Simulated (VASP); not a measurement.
All values below come from PBEsol GGA, VASP's PBE PAW potentials (set 64) (plane waves; VASP).

The input files of a VASP run:

### INCAR
```
LCHARG=.FALSE.
NSW=60   ! most ionic steps
LMAXMIX=4   ! l cut-off of mixed one-centre charges
LWAVE=.FALSE.
GGA=PS   ! PBEsol
SIGMA=0.05
IBRION=2   ! conjugate gradients
PREC=Accurate
ALGO=Normal   ! blocked Davidson
LREAL=.FALSE.
ISMEAR=0
ENCUT=520   ! plane-wave cut-off (eV)
SYSTEM=ZnSnO3
NELM=100
EDIFF=1E-6   ! SCF stop (eV)
ISIF=3   ! ions, shape and volume
EDIFFG=-0.02   ! ionic stop
LASPH=.TRUE.
```

File KPOINTS:
```
K-points
0
gamma
 5 5 5
```

**POSCAR**
```
ZnSnO3
1.0
  2.6427879367   1.5258144317   4.6829138551
 -2.6427879367   1.5258144317   4.6829138551
  0.0000000000  -3.0516288635   4.6829138551
Zn Sn O
2 2 6
direct
  0.2841015696   0.2841015696   0.2841015696
  0.7841015696   0.7841015696   0.7841015696
  0.0018733388   0.0018733388   0.0018733388
  0.5018733388   0.5018733388   0.5018733388
  0.8935524617   0.2124054940   0.6066571359
  0.6066571359   0.8935524617   0.2124054940
  0.2124054940   0.6066571359   0.8935524617
  0.1066571359   0.7124054940   0.3935524617
  0.7124054940   0.3935524617   0.1066571359
  0.3935524617   0.1066571359   0.7124054940
```

POTCAR, in this order: Zn Sn_d O (PBE.64 set). Program: vasp_std.

Problem. What will the output report for the number of irreducible k-points (NKPTS), largest plane-wave count, number of space-group operations, FFT grid (NGX, NGY, NGZ)?

Solution. 
The number of irreducible k-points (NKPTS) is 19 and the largest plane-wave count is 3068. The number of space-group operations is 6. The FFT grid (NGX, NGY, NGZ) comes out as 42 × 42 × 42.

The structure comes from a computed database's ZnSnO3 entry (R3c); how it stands against other phases isn't given here. This run relaxes it. Symmetry was kept, so distortions that lower it aren't found. The start is the result of an earlier pass.
